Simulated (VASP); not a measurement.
# LiF (Griceite): structure and properties in VASP, part 2 of 6

Wanted: the relaxed cell of LiF (Griceite) and its properties. The start is a cell from a database of measured crystal structures.

VASP 6.6.1; r2SCAN with rVV10; plane waves and PAW (Li_sv, F).

So far, gap on the k-mesh (eV): step 2 (relaxing cell and atoms (r2SCAN + rVV10)) 10.7.

### Step 3. Second relaxation

A relaxation keeps the plane waves of the cell it began with, so it is repeated from the new cell, on a basis made for it.

INCAR

```
SYSTEM = LiF
PREC = Accurate
ENCUT = 650
EDIFF = 1E-06
NELM = 100
ISMEAR = 0
SIGMA = 0.05
LREAL = .FALSE.
ALGO = Normal
METAGGA = R2SCAN
LUSE_VDW = .TRUE.
IVDW_NL = 2
BPARAM = 11.95
CPARAM = 0.0093
LASPH = .TRUE.
NBANDS = 11
LORBIT = 11
LWAVE = .FALSE.
LCHARG = .FALSE.
KPAR = 2
IBRION = 2
NSW = 60
ISIF = 3
EDIFFG = -0.01
```

POSCAR

```
LiF
1.0
    0.0000000000      1.9788950195      1.9788950195
    1.9788950195      0.0000000000      1.9788950195
    1.9788950195      1.9788950195      0.0000000000
Li F
1 1
Direct
    0.0000000000      0.0000000000      0.0000000000
    0.5000000000      0.5000000000      0.5000000000
```

KPOINTS

```
Automatic mesh
0
Gamma
10 10 10
0 0 0
```

Potentials, in the order of the species: Li_sv and F (PBE family, release 64).

Started as:

```
> mpirun -np 2 vasp_std
```

Log:

```text
[banner, memory and clock lines left out]
running    2 mpi-ranks, on    1 nodes
 distrk:  each k-point on    1 cores,    2 groups
 distr:  one band on    1 cores,    1 groups

 POSCAR found type information on POSCAR LiF
 POSCAR found :  2 types and       2 ions
 [... a notice as in an earlier step ...]

 [... a notice as in an earlier step ...]

 LDA part: xc-table for (None), standard interpolation
 POSCAR, INCAR and KPOINTS ok, starting setup
 FFT: planning ... GRIDC
 FFT: planning ... GRID_SOFT
 FFT: planning ... GRID
 WAVECAR not read
 entering main loop
       N       E                     dE             d eps       ncg     rms          rms(c)
Total rVV10 correction in eV:      0.2908349    10.0006423
Total rVV10 correction in eV:      0.2908349    10.0006423
DAV:   1     0.339978288940E+02    0.33998E+02   -0.64148E+03  1074   0.112E+03
DAV:   2    -0.132541559950E+02   -0.47252E+02   -0.46483E+02  1178   0.223E+02
DAV:   3    -0.146330014454E+02   -0.13788E+01   -0.13718E+01  1405   0.336E+01
DAV:   4    -0.146488669417E+02   -0.15865E-01   -0.15864E-01  1329   0.376E+00
DAV:   5    -0.146489747003E+02   -0.10776E-03   -0.10776E-03  1455   0.230E-01    0.381E+00
Total rVV10 correction in eV:      0.3047014    10.0006424
Total rVV10 correction in eV:      0.3047014    10.0006424
DAV:   6    -0.115934577333E+02    0.30555E+01   -0.67782E-01  1055   0.674E+00    0.153E+00
Total rVV10 correction in eV:      0.3164587    10.0006424
Total rVV10 correction in eV:      0.3164587    10.0006424
DAV:   7    -0.115883210022E+02    0.51367E-02   -0.49424E-01  1220   0.539E+00    0.120E+00
Total rVV10 correction in eV:      0.3142000    10.0006424
Total rVV10 correction in eV:      0.3142000    10.0006424
DAV:   8    -0.117267804603E+02   -0.13846E+00   -0.11045E+00  1103   0.780E+00    0.264E+00
Total rVV10 correction in eV:      0.3218379    10.0006424
Total rVV10 correction in eV:      0.3218379    10.0006424
DAV:   9    -0.115866253035E+02    0.14016E+00   -0.73870E-01  1097   0.606E+00    0.106E-01
Total rVV10 correction in eV:      0.3216350    10.0006424
Total rVV10 correction in eV:      0.3216350    10.0006424
DAV:  10    -0.115860773465E+02    0.54796E-03   -0.66864E-03  1251   0.957E-01    0.123E-01
Total rVV10 correction in eV:      0.3219423    10.0006424
Total rVV10 correction in eV:      0.3219423    10.0006424
DAV:  11    -0.115860446478E+02    0.32699E-04   -0.10734E-04  1263   0.114E-01    0.795E-02
Total rVV10 correction in eV:      0.3217298    10.0006424
Total rVV10 correction in eV:      0.3217298    10.0006424
DAV:  12    -0.115859298222E+02    0.11483E-03   -0.71238E-04  1208   0.194E-01    0.515E-03
Total rVV10 correction in eV:      0.3217593    10.0006424
Total rVV10 correction in eV:      0.3217593    10.0006424
DAV:  13    -0.115859286254E+02    0.11968E-05   -0.66328E-06  1331   0.281E-02    0.148E-03
Total rVV10 correction in eV:      0.3217657    10.0006424
Total rVV10 correction in eV:      0.3217657    10.0006424
DAV:  14    -0.115859285219E+02    0.10356E-06   -0.11374E-07   763   0.381E-03
Total rVV10 correction in eV:      0.3217700    10.0006424
Total rVV10 correction in eV:      0.3217700    10.0006424
Total rVV10 correction in eV:      0.3217671    10.0006424
Total rVV10 correction in eV:      0.3217671    10.0006424
   1 F= -.11585929E+02 E0= -.11585929E+02  d E =-.115859E+02
 curvature:   0.00 expect dE= 0.000E+00 dE for cont linesearch  0.000E+00
 trial: gam= 0.00000 g(F)=  0.291E-61 g(S)=  0.666E-06 ort = 0.000E+00 (trialstep = 0.100E+01)
 search vector abs. value=  0.666E-06
 reached required accuracy - stopping structural energy minimisation
```

The job ended after 19 s (2 MPI ranks of Intel Xeon 6975P-C (Granite Rapids), shared host; peak memory 0.39 GiB; 37 s of CPU time).

OUTCAR, selected parts (step 3):

```text
  LATTYP: Found a face centered cubic cell.
 ALAT       =     3.9577900390

The static configuration has the point symmetry O_h .

 Found     47 irreducible k-points:

   ENCUT  =  650.0 eV  47.77 Ry    6.91 a.u.   5.82  5.82  5.82*2*pi/ulx,y,z

   NELECT =      10.0000    total number of electrons

 E-fermi :  -1.1046

 k-point     1 :       0.0000    0.0000    0.0000
  band No.  band energies     occupation
      1     -43.2354      2.00000
      2     -22.5670      2.00000
      3      -1.3242      2.00000
      4      -1.3242      2.00000
      5      -1.3242      2.00000
      6       9.4044      0.00000
      7      24.6415      0.00000
      8      24.6415      0.00000
      9      24.6415      0.00000
     10      25.4530      0.00000
    ...

 k-point     2 :       0.1000    0.0000    0.0000
  band No.  band energies     occupation
      1     -43.2287      2.00000
      2     -22.5269      2.00000
      3      -1.6216      2.00000
      4      -1.3506      2.00000
      5      -1.3506      2.00000
      6       9.6852      0.00000
      7      21.7795      0.00000
      8      23.6219      0.00000
      9      23.6222      0.00000
     10      26.1119      0.00000
    ...

  Total       -0.0030336     -0.0030336     -0.0030336      0.0000000      0.0000000      0.0000000
  in kB       -0.3135936     -0.3135936     -0.3135936      0.0000000      0.0000000      0.0000000
  external PRESSURE =      -0.3135936 kB  Pullay stress =       0.0000000 kB

  energy-cutoff  :      650.00
  volume of cell :       15.50
      direct lattice vectors                 reciprocal lattice vectors
     0.000000000  1.978895019  1.978895019    -0.252666258  0.252666258  0.252666258
     1.978895019  0.000000000  1.978895019     0.252666258 -0.252666258  0.252666258
     1.978895019  1.978895019  0.000000000     0.252666258  0.252666258 -0.252666258

 POSITION                                       TOTAL-FORCE (eV/Angst)
 -----------------------------------------------------------------------------------
      0.00000      0.00000      0.00000         0.000000      0.000000     -0.000000
      1.97890      1.97890      1.97890        -0.000000     -0.000000      0.000000
 -----------------------------------------------------------------------------------
    total drift:                               -0.000000     -0.000000      0.000000

  FREE ENERGIE OF THE ION-ELECTRON SYSTEM (eV)
  ---------------------------------------------------
  free  energy   TOTEN  =       -11.5859285219 eV

  energy  without entropy=      -11.5859285219  energy(sigma->0) =      -11.58592852

 total charge
# of ion       s       p       d       tot
------------------------------------------
    1        2.016   0.017   0.000   2.032
    2        1.727   4.447   0.000   6.175
--------------------------------------------------
tot          3.743   4.464   0.000   8.207

[... 5 parts as in an earlier step ...]

[... 6 further parts left out ...]
```

CONTCAR:

```
LiF
   1.00000000000000
     0.0000000000000000    1.9788950194999999    1.9788950194999999
     1.9788950194999999    0.0000000000000000    1.9788950194999999
     1.9788950194999999    1.9788950194999999    0.0000000000000000
  Li              F
     1     1
Direct
     0.0000000000000000    0.0000000000000000    0.0000000000000000
     0.5000000000000000    0.5000000000000000    0.5000000000000000
```

Little changed from the start: no atom moved by 0.005 Å and no cell edge by 0.1 %.

This step gave:

```
pressure                        : -0.03136 GPa
SCF cycles over all ionic steps : 14
```

It ends with forces that vanish by symmetry and a pressure of -0.03 GPa. The volume moved by under 0.01 %: the run met its threshold at the first step.

### Step 4. Density, ELF and potential (r2SCAN + rVV10)

The relaxed cell gets a fresh self-consistent run, on a basis set for its own volume, to fix the density and to check the remaining stress.

INCAR, as its differences from that of step 3:

```diff
@@ -18,7 +18,5 @@
 LWAVE = .FALSE.
-LCHARG = .FALSE.
-KPAR = 2
-IBRION = 2
-NSW = 60
-ISIF = 3
-EDIFFG = -0.01
+LCHARG = .TRUE.
+ISIF = 2
+LELF = .TRUE.
+LVHAR = .TRUE.
```

POSCAR is that of step 3.

KPOINTS is that of step 3.

Started as:

```
> mpirun -np 2 vasp_std
```

Log:

```text
[banner, memory and clock lines left out]
running    2 mpi-ranks, on    1 nodes
 distrk:  each k-point on    2 cores,    1 groups
 distr:  one band on    1 cores,    2 groups

 POSCAR found type information on POSCAR LiF
 POSCAR found :  2 types and       2 ions
 [... a notice as in an earlier step ...]

 [... a notice as in an earlier step ...]

 LDA part: xc-table for (None), standard interpolation
|                                                                             |
|           W    W    AA    RRRRR   N    N  II  N    N   GGGG   !!!           |
|           W    W   A  A   R    R  NN   N  II  NN   N  G    G  !!!           |
|           W    W  A    A  R    R  N N  N  II  N N  N  G       !!!           |
|           W WW W  AAAAAA  RRRRR   N  N N  II  N  N N  G  GGG   !            |
|           WW  WW  A    A  R   R   N   NN  II  N   NN  G    G                |
|           W    W  A    A  R    R  N    N  II  N    N   GGGG   !!!           |
|                                                                             |
|     The number of bands has been changed from the values supplied in        |
|     The orbitals not found in the WAVECAR file will be initialized with     |
|     random numbers, which is usually adequate. For correlated               |
|     calculations, however, you should redo the groundstate calculation.     |
|     I found NBANDS = 11. Now, NBANDS = 12.                                  |
|                                                                             |

 POSCAR, INCAR and KPOINTS ok, starting setup
 FFT: planning ... GRIDC
 FFT: planning ... GRID_SOFT
 FFT: planning ... GRID
 WAVECAR not read
 entering main loop
       N       E                     dE             d eps       ncg     rms          rms(c)
Total rVV10 correction in eV:      0.2908349    10.0006423
DAV:   1     0.368067965831E+02    0.36807E+02   -0.62565E+03  1152   0.103E+03
DAV:   2    -0.132084532432E+02   -0.50015E+02   -0.48928E+02  1348   0.218E+02
DAV:   3    -0.146320761393E+02   -0.14236E+01   -0.14192E+01  1548   0.329E+01
DAV:   4    -0.146487984344E+02   -0.16722E-01   -0.16720E-01  1336   0.349E+00
DAV:   5    -0.146489735239E+02   -0.17509E-03   -0.17509E-03  1560   0.289E-01    0.381E+00
Total rVV10 correction in eV:      0.3047014    10.0006424
DAV:   6    -0.115933303553E+02    0.30556E+01   -0.63836E-01  1156   0.617E+00    0.153E+00
Total rVV10 correction in eV:      0.3164801    10.0006424
DAV:   7    -0.115887553102E+02    0.45750E-02   -0.48542E-01  1340   0.501E+00    0.121E+00
Total rVV10 correction in eV:      0.3139779    10.0006424
DAV:   8    -0.117398552435E+02   -0.15110E+00   -0.11543E+00  1188   0.743E+00    0.277E+00
Total rVV10 correction in eV:      0.3218314    10.0006424
DAV:   9    -0.115866421536E+02    0.15321E+00   -0.77411E-01  1172   0.579E+00    0.101E-01
Total rVV10 correction in eV:      0.3216098    10.0006424
DAV:  10    -0.115860658229E+02    0.57633E-03   -0.74285E-03  1288   0.931E-01    0.123E-01
Total rVV10 correction in eV:      0.3219461    10.0006424
DAV:  11    -0.115860543352E+02    0.11488E-04   -0.85764E-05  1344   0.999E-02    0.830E-02
Total rVV10 correction in eV:      0.3217292    10.0006424
DAV:  12    -0.115859299022E+02    0.12443E-03   -0.75344E-04  1252   0.186E-01    0.581E-03
Total rVV10 correction in eV:      0.3217601    10.0006424
DAV:  13    -0.115859286154E+02    0.12868E-05   -0.71755E-06  1384   0.267E-02    0.165E-03
Total rVV10 correction in eV:      0.3217653    10.0006424
DAV:  14    -0.115859285264E+02    0.88960E-07   -0.13510E-07   748   0.382E-03
Total rVV10 correction in eV:      0.3217700    10.0006424
Total rVV10 correction in eV:      0.3217672    10.0006424
   1 F= -.11585929E+02 E0= -.11585929E+02  d E =-.472339E-26
```

Elapsed: 14 s, on 2 MPI ranks; peak memory 0.33 GiB; 26 s of CPU time.

Parts of OUTCAR (step 4):

```text
The static configuration has the point symmetry O_h .

 Found     47 irreducible k-points:

   k-points           NKPTS =     47   k-points in BZ     NKDIM =     47   number of bands    NBANDS=     12

   NELECT =      10.0000    total number of electrons

 E-fermi :  -0.9650

 k-point     1 :       0.0000    0.0000    0.0000
  band No.  band energies     occupation
      1     -43.2354      2.00000
      2     -22.5670      2.00000
      3      -1.3242      2.00000
      4      -1.3242      2.00000
      5      -1.3242      2.00000
      6       9.4043      0.00000
      7      24.6415      0.00000
      8      24.6415      0.00000
      9      24.6415      0.00000
     10      25.4530      0.00000
    ...

 k-point     2 :       0.1000    0.0000    0.0000
  band No.  band energies     occupation
      1     -43.2286      2.00000
      2     -22.5269      2.00000
      3      -1.6216      2.00000
      4      -1.3506      2.00000
      5      -1.3506      2.00000
      6       9.6852      0.00000
      7      21.7795      0.00000
      8      23.6219      0.00000
      9      23.6222      0.00000
     10      26.1119      0.00000
    ...

  Total       -0.0029935     -0.0029935     -0.0029935      0.0000000     -0.0000000     -0.0000000
  in kB       -0.3094479     -0.3094479     -0.3094479      0.0000000     -0.0000000     -0.0000000
  external PRESSURE =      -0.3094479 kB  Pullay stress =       0.0000000 kB

  FREE ENERGIE OF THE ION-ELECTRON SYSTEM (eV)
  ---------------------------------------------------
  free  energy   TOTEN  =       -11.5859285264 eV

  energy  without entropy=      -11.5859285264  energy(sigma->0) =      -11.58592853

[... 11 parts as in an earlier step ...]

[... 3 further parts left out ...]
```

This step gave:

```
SCF cycles   : 14
bands        : 12
Fermi energy : -0.965 eV
pressure     : -0.03094 GPa
```

Valence electrons inside each PAW sphere by angular momentum. Sphere charges, by row:

```
atom  s (e)  p (e)  d (e)  tot (e)
 Li1  2.016  0.017      0    2.032
  F2  1.727  4.447      0    6.175
```

ELF in the ac plane of the conventional cell at fractional y = 0.000, with atoms of Li and F within 0.2 Å of it. It is the smooth field of the valence electrons, not physical close to the nuclei.

Ten even steps from '_' (0.02) to '@' (0.95), each cell a mean:
```
@@**__::##%%####%%%%++__::%%
--..__..++##%%%%%%##--____::
________::++####**==..______
++==::____..::::..____..--++
%%##**::______..______==##%%
##%%##==__..**##==__..**%%%%
**##%%++__--@@@@##..::##%%##
##%%%%++__::%%@@**__::##%%##
%%%%##--____::--..__..++##%%
##**==..______________::++##
::..____..--++++==::____..::
..______==##%%%%##**::______
##==__..**%%%%##%%##==__..**
@@##..::##%%##**##%%++__--@@
```
Columns run along a (4.0 Å), rows up along c (4.0 Å), edges of the conventional cell, whose origin can differ from the input's. Atoms in or near the plane, at fractional coordinates: Li at (0.00, 0.00), Li at (0.50, 0.50), F at (0.50, 0.00), F at (0.00, 0.50).

Electrostatic potential energy in the ac plane of the conventional cell at fractional y = 0.000, with atoms of Li and F within 0.2 Å of it. With pseudopotentials it is smooth inside the atoms' cores, unlike the true potential.

Ten even steps from '0' (-51 eV) to '9' (6 eV), each cell a mean:
```
14899500289973
68999854799987
99999999999999
99999999999999
78999988899998
14899843689972
01799610389940
02899731489950
47999876899985
99999999999999
99999999999999
88999987899998
36899721489984
03899400179961
```
Columns run along a (4.0 Å; values clipped at the 3rd and 97th percentile), rows up along c (4.0 Å), edges of the conventional cell, whose origin can differ from the input's. Atoms in or near the plane, at fractional coordinates: Li at (0.00, 0.00), Li at (0.50, 0.50), F at (0.50, 0.00), F at (0.00, 0.50).

Valence density in the ac plane of the conventional cell at fractional y = 0.000, with atoms of Li and F within 0.2 Å of it. It is the smooth field of the valence electrons, not physical close to the nuclei.

Ten even steps from '0' (0 e/Å³) to '9' (13 e/Å³), each cell a mean:
```
41000267410003
00000022100000
00000000000000
00000000000000
10000000000001
53000012100014
95100046200027
74100034100026
21000000000002
00000000000000
00000000000000
00000011000000
21000145300001
62000279510004
```
Columns run along a (4.0 Å), rows up along c (4.0 Å), edges of the conventional cell, whose origin can differ from the input's. Atoms in or near the plane, at fractional coordinates: Li at (0.00, 0.00), Li at (0.50, 0.50), F at (0.50, 0.00), F at (0.00, 0.50).

In this run the pressure is -0.03 GPa, small enough to go on; single stress components reach 0.03 GPa.

(Part 2 of 6 ends here.)

[Lines on the potential files, build, host, timing and source positions are cut from VASP's logs without a mark.]

[Logs are printed without paths, hosts, clocks, repeated set-up lines and the standing remarks that a program may print on its own settings, such as how far it seeks lower states.]

[Hosts, paths, dates, database ids (printed as entryN), source tags and the programs' standing remarks are cut or masked in the printed files.]

[A measured line is paired with the nearest computed mode of its activity, which favours agreement.]

[In band tables of VASP the shares of atoms and orbitals are scaled to a sum of 1 inside the atoms' spheres.]
